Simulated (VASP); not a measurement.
# Tl2Te (P-3m1) in VASP: a series of runs

The runs below take Tl2Te through single point, with PBE.

Everything below comes from runs of VASP 6.6.1. Logs are shortened: lines on timing, memory, paths and dates and some standing lists are left out, and cuts for length are marked.

## Step 1: The cell of the first run

The structure is trigonal, space group P-3m1 (No. 164). The conventional cell has a = 4.857 Å, b = 4.857 Å, c = 5.645 Å, α = 90.00°, β = 90.00°, γ = 120.00°. Te (site symmetry -3m) has 6 Tl at 3.26 Å within 4.3 Å. Tl (site symmetry 3m) has 3 Te at 3.26 Å and 6 Tl at 3.63 to 4.36 Å within 4.4 Å.

## Step 2: Single point, PBE

INCAR reads:

```
ALGO     = Normal         # electronic algorithm
EDIFF    = 1E-6           # SCF threshold, eV
ENCUT    = 500            # plane-wave cutoff, eV
GGA      = PE             # functional
GGA_COMPAT= F            
ISIF     = 2              # what is computed and relaxed
ISMEAR   = 0              # smearing method
LASPH    = T              # aspherical terms in the spheres
LCHARG   = F              # write CHGCAR
LREAL    = F              # projectors in reciprocal space
LWAVE    = F              # write WAVECAR
NBANDS   = 23             # bands
NELM     = 120            # most SCF steps
PREC     = Accurate       # precision mode
SIGMA    = 0.01           # smearing width, eV
```

KPOINTS reads:

```
k-points
0
Gamma
  4 4 3
```

POSCAR reads:

```
Tl2Te
1.0
    4.8573073881      0.0000000000      0.0000000000
   -2.4286536940      4.2065515920      0.0000000000
    0.0000000000      0.0000000000      5.6453065090
Te Tl
1 2
Direct
    0.0000000000      0.0000000000      0.0000000000
    0.3333333333      0.6666666667      0.2961709860
    0.6666666667      0.3333333333      0.7038290140
```

Potentials or basis: VASP PAW PBE potentials, release 64 (Te, Tl_d).

Command:

```sh
> cat potpaw_PBE.64/Te/POTCAR potpaw_PBE.64/Tl_d/POTCAR > POTCAR
> mpirun -np 1 vasp_std > vasp.out
```

OUTCAR:

```text
EDIFF = 1E-6
   ENCUT = 500
   GGA = PE
   ISIF = 2
   ISMEAR = 0
   LASPH = T
   LREAL = F
   NELM = 120
   PREC = Accurate

 ion  position               nearest neighbor table
   1  0.000  0.000  0.000-   2 3.26   3 3.26   2 3.26   3 3.26   3 3.26   2 3.26
   2  0.333  0.667  0.296-   1 3.26   1 3.26   1 3.26   3 3.63   3 3.63   3 3.63
   3  0.667  0.333  0.704-   1 3.26   1 3.26   1 3.26   2 3.63   2 3.63   2 3.63

  LATTYP: Found a hexagonal cell.
 ALAT       =     4.8573073881
 C/A-ratio  =     1.1622296178

  Lattice vectors:

 A1 = (   4.8573073881,   0.0000000000,   0.0000000000)
 A2 = (  -2.4286536940,   4.2065515920,   0.0000000000)
 A3 = (   0.0000000000,   0.0000000000,   5.6453065090)

Analysis of symmetry for initial positions (statically):
=====================================================================
 Subroutine PRICEL returns:
 Original cell was already a primitive cell.

 Routine SETGRP: Setting up the symmetry group for a
 hexagonal supercell.

 Subroutine GETGRP returns: Found 12 space group operations
 (whereof 12 operations were pure point group operations)
 out of a pool of 24 trial point group operations.

The static configuration has the point symmetry D_3d.

Analysis of symmetry for dynamics (positions and initial velocities):
=====================================================================
 Subroutine PRICEL returns:
 Original cell was already a primitive cell.

 Routine SETGRP: Setting up the symmetry group for a
 hexagonal supercell.

 Subroutine GETGRP returns: Found 12 space group operations
 (whereof 12 operations were pure point group operations)
 out of a pool of 24 trial point group operations.

The dynamic configuration has the point symmetry D_3d.

 Subroutine INISYM returns: Found 12 space group operations
 (whereof 12 operations are pure point group operations),
 and found     1 'primitive' translations

----------------------------------------------------------------------------------------

                                     Primitive cell

  volume of cell :     115.3478

  direct lattice vectors                    reciprocal lattice vectors
     4.857307388  0.000000000  0.000000000     0.205875379  0.118862206  0.000000000
    -2.428653694  4.206551592  0.000000000     0.000000000  0.237724411  0.000000000
     0.000000000  0.000000000  5.645306509     0.000000000  0.000000000  0.177138300

  length of vectors
     4.857307388  4.857307388  5.645306509     0.237724411  0.237724411  0.177138300

  position of ions in fractional coordinates (direct lattice)
     0.000000000  0.000000000  0.000000000
     0.333333333  0.666666667  0.296170986
     0.666666667  0.333333333  0.703829014

  ion indices of the primitive-cell ions
   primitive index   ion index
                 1           1
                 2           2
                 3           3

----------------------------------------------------------------------------------------

 KPOINTS: k-points

Automatic generation of k-mesh.
 Grid dimensions read from file:
 generate k-points for:    4    4    3

 Generating k-lattice:

  Cartesian coordinates                     Fractional coordinates (reciprocal lattice)
     0.051468845  0.029715551  0.000000000     0.250000000  0.000000000  0.000000000
     0.000000000  0.059431103  0.000000000     0.000000000  0.250000000  0.000000000
     0.000000000  0.000000000  0.059046100     0.000000000  0.000000000  0.333333333

  Length of vectors
     0.059431103  0.059431103  0.059046100

  Shift w.r.t. Gamma in fractional coordinates (k-lattice)
     0.000000000  0.000000000  0.000000000

 Subroutine IBZKPT returns following result:
 ===========================================

 Found      9 irreducible k-points:

 Following reciprocal coordinates:
            Coordinates               Weight
  0.000000  0.000000  0.000000      1.000000
  0.250000 -0.000000  0.000000      6.000000
  0.500000 -0.000000  0.000000      3.000000
  0.250000  0.250000  0.000000      6.000000
  0.000000  0.000000  0.333333      2.000000
  0.250000 -0.000000  0.333333      6.000000
  0.000000  0.250000  0.333333      6.000000
  0.500000 -0.000000  0.333333      6.000000
  0.250000  0.250000  0.333333     12.000000
   k-points           NKPTS =      9   k-points in BZ     NKDIM =      9   number of bands    NBANDS=     23
   number of dos      NEDOS =    301   number of ions     NIONS =      3
   total plane-waves  NPLWV =  54432
   dimension x,y,z NGX =    36 NGY =   36 NGZ =   42
   dimension x,y,z NGXF=    72 NGYF=   72 NGZF=   84
   ions per type =               1   2
   NGX,Y,Z   is equivalent  to a cutoff of  12.32, 12.32, 12.37 a.u.
   NGXF,Y,Z  is equivalent  to a cutoff of  24.64, 24.64, 24.74 a.u.
 SYSTEM =  unknown system
   PREC   = accura    normal or accurate (medium, high low for compatibility)
   ISTART =      0    job   : 0-new  1-cont  2-samecut
   ICHARG =      2    charge: 1-file 2-atom 10-const
   ISPIN  =      1    spin polarized calculation?
   LNONCOLLINEAR =      F non collinear calculations
   LSORBIT =      F    spin-orbit coupling
   LASPH  =      T    aspherical Exc in radial PAW
   ENCUT  =  500.0 eV  36.75 Ry    6.06 a.u.   8.86  8.86 10.29*2*pi/ulx,y,z
   NELM   =    120;   NELMIN=  2; NELMDL= -5     # of ELM steps
   EDIFF  = 0.1E-05   stopping-criterion for ELM
   LREAL  =      F    real-space projection
   EDIFFG = 0.1E-04   stopping-criterion for IOM
   NSW    =      0    number of steps for IOM
   IBRION =     -1    ionic relax: 0-MD 1-quasi-New 2-CG
   NFREE  =      0    steps in history (QN), initial steepest desc. (CG)
   ISIF   =      2    stress and relaxation
   ISYM   =      2    0-nonsym 1-usesym 2-fastsym
   POTIM  = 0.5000    time-step for ionic-motion
   TEBEG  =    0.0;   TEEND  =   0.0 temperature during run
   PSTRESS=    0.0 pullay stress
   NELECT =      32.0000    total number of electrons
   NUPDOWN=      -1.0000    fix difference up-down
   EMIN   =  10.00;   EMAX   =-10.00  energy-range for DOS
   EFERMI =   0.00;   METHOD = LEGACY
   ISMEAR =     0;   SIGMA  =   0.01  broadening in eV -4-tet -1-fermi 0-gaus
   EFERMI_NEDOS =   21; number of points for ismear=-14 and -15
   IALGO  =     38    algorithm
   IMIX   =      4    mixing-type and parameters
     AMIX     =   0.40;   BMIX     =  1.00
     AMIX_MAG =   1.60;   BMIX_MAG =  1.00
  volume/ion in A,a.u.               =      38.45       259.47
  Fermi-wavevector in a.u.,A,eV,Ry     =   1.067714  2.017687 15.510829  1.140014
  Thomas-Fermi vector in A             =   2.203339
   LORBIT       =      0    0 simple, 1 ext, 2 COOP (PROOUT), +10 PAW based schemes
   GGA     = PE    functional components
   LHFCALC =     F    Hartree Fock is set to
   AEXX    =    0.0000 exact exchange contribution
   IVDW    =     0    specifies the selected vdW correction
   LEPSILON=     F    determine dielectric tensor
   LRPA    =     F    only Hartree local field effects (RPA)
 non-spin polarized calculation
 Gauss-broadening in eV      SIGMA  =   0.01
  energy-cutoff  :      500.00
  volume of cell :      115.35
 maximum number of plane-waves:      2955
 NGX is ok and might be reduce to    36
   NGX = 17   NGY = 17   NGZ = 21

 number of electron      31.9999997 magnetization

 Free energy of the ion-electron system (eV)
  ---------------------------------------------------
  ext. energy  EPLUGINS =         0.00000000
  ---------------------------------------------------
  free energy    TOTEN  =        -8.45694032 eV

  energy without entropy =       -8.45694032  energy(sigma->0) =       -8.45694032

 E-fermi :   4.3904     XC(G=0):  -8.5357

 val. band max:        4.3365282642   @ k =   0.0000   0.0000   0.0000
 cond. band min:       4.5916435875   @ k =   0.5000  -0.0000   0.0000
 fundamental gap:      0.2551153234
 Fermi energy:         4.3903537551

 k-point     1 :       0.0000    0.0000    0.0000
  band No.  band energies     occupation
      1      -7.3429      2.00000
      2      -7.3429      2.00000
      3      -7.2873      2.00000
      4      -7.2386      2.00000
      5      -7.2386      2.00000
      6      -7.1646      2.00000
[... 15 lines left out ...]
     22       9.5032      0.00000
     23      10.7351      0.00000

 k-point     2 :       0.2500   -0.0000    0.0000
  band No.  band energies     occupation
      1      -7.4467      2.00000
      2      -7.3547      2.00000
      3      -7.2831      2.00000
      4      -7.2581      2.00000
      5      -7.2155      2.00000
      6      -7.2130      2.00000
[... 15 lines left out ...]
     22       8.7490      0.00000
     23       9.4507      0.00000

 k-point     3 :       0.5000   -0.0000    0.0000
  band No.  band energies     occupation
      1      -7.5636      2.00000
      2      -7.3664      2.00000
      3      -7.2869      2.00000
      4      -7.2207      2.00000
      5      -7.1936      2.00000
      6      -7.1900      2.00000
[... 15 lines left out ...]
     22       8.8110      0.00000
     23      10.6901      0.00000

 k-point     4 :       0.2500    0.2500    0.0000
  band No.  band energies     occupation
      1      -7.5983      2.00000
      2      -7.2923      2.00000
      3      -7.2641      2.00000
      4      -7.2584      2.00000
      5      -7.2133      2.00000
      6      -7.2028      2.00000
[... 15 lines left out ...]
     22      10.4868      0.00000
     23      10.6262      0.00000

 k-point     5 :       0.0000    0.0000    0.3333
  band No.  band energies     occupation
      1      -7.3628      2.00000
      2      -7.3628      2.00000
      3      -7.2927      2.00000
      4      -7.2535      2.00000
      5      -7.2535      2.00000
      6      -7.1603      2.00000
[... 15 lines left out ...]
     22       8.1250      0.00000
     23      10.3453      0.00000

 k-point     6 :       0.2500   -0.0000    0.3333
  band No.  band energies     occupation
      1      -7.4575      2.00000
      2      -7.3613      2.00000
      3      -7.2801      2.00000
      4      -7.2583      2.00000
      5      -7.2256      2.00000
      6      -7.2205      2.00000
[... 15 lines left out ...]
     22       9.2908      0.00000
     23       9.7848      0.00000

 k-point     7 :       0.0000    0.2500    0.3333
  band No.  band energies     occupation
      1      -7.5356      2.00000
      2      -7.3341      2.00000
      3      -7.2578      2.00000
      4      -7.2478      2.00000
      5      -7.2358      2.00000
      6      -7.1722      2.00000
[... 15 lines left out ...]
     22      10.0234      0.00000
     23      11.4540      0.00000

 k-point     8 :       0.5000   -0.0000    0.3333
  band No.  band energies     occupation
      1      -7.5561      2.00000
      2      -7.3352      2.00000
      3      -7.2772      2.00000
      4      -7.2590      2.00000
      5      -7.1948      2.00000
      6      -7.1887      2.00000
[... 15 lines left out ...]
     22      10.1090      0.00000
     23      10.3864      0.00000

 k-point     9 :       0.2500    0.2500    0.3333
  band No.  band energies     occupation
      1      -7.5497      2.00000
      2      -7.3117      2.00000
      3      -7.2521      2.00000
      4      -7.2456      2.00000
      5      -7.2294      2.00000
      6      -7.1963      2.00000
[... 15 lines left out ...]
     22      10.2914      0.00000
     23      11.0785      0.00000

------------------------ aborting loop because EDIFF is reached ----------------------------------------

  FORCE on cell =-STRESS in cart. coord.  units (eV):
  Direction    XX          YY          ZZ          XY          YZ          ZX
  --------------------------------------------------------------------------------------
  -------------------------------------------------------------------------------------
  Total       -0.0107628     -0.0107628      0.0077845     -0.0000000     -0.0000000      0.0000000
  in kB       -0.1494952     -0.1494952      0.1081258     -0.0000000     -0.0000000      0.0000000
  external PRESSURE =      -0.0636216 kB  Pullay stress =       0.0000000 kB

 VOLUME and BASIS-vectors are now :
 -----------------------------------------------------------------------------
  energy-cutoff  :      500.00
  volume of cell :      115.35
      direct lattice vectors                 reciprocal lattice vectors
     4.857307388  0.000000000  0.000000000     0.205875379  0.118862206  0.000000000
    -2.428653694  4.206551592  0.000000000     0.000000000  0.237724411  0.000000000
     0.000000000  0.000000000  5.645306509     0.000000000  0.000000000  0.177138300

 POSITION                                       TOTAL-FORCE (eV/Angst)
 -----------------------------------------------------------------------------------
      0.00000      0.00000      0.00000         0.000000      0.000000     -0.000000
     -0.00000      2.80437      1.67198        -0.000000      0.000000     -0.008689
      2.42865      1.40218      3.97333         0.000000     -0.000000      0.008689
 -----------------------------------------------------------------------------------
    total drift:                                0.000000      0.000000     -0.000000

  FREE ENERGIE OF THE ION-ELECTRON SYSTEM (eV)
  ---------------------------------------------------
  free  energy   TOTEN  =        -8.4569403234 eV

  energy  without entropy=       -8.4569403234  energy(sigma->0) =       -8.45694032
```

Run time: 30 s. Hardware: 1 thread of Intel Xeon 8481C, shared host; peak memory 0.23 GiB.

What came out:

| Property | Result |
| --- | --- |
| Free energy | -8.4569 eV |
| Pressure | 0.0 GPa |
| Largest force | 0.009 eV/Å |
| Band gap on the k mesh | 0.26 eV (least direct gap 0.60 eV) |

Forces on the atoms (eV/Å):
```
Te   0.000  0.000  0.000
Tl   0.000  0.000 -0.009
Tl   0.000  0.000  0.009
```

Caveat: spin-orbit coupling is left out, which moves the levels of the heavy elements. A k mesh can miss the band edges.

(Continued in part 2 of 2.)
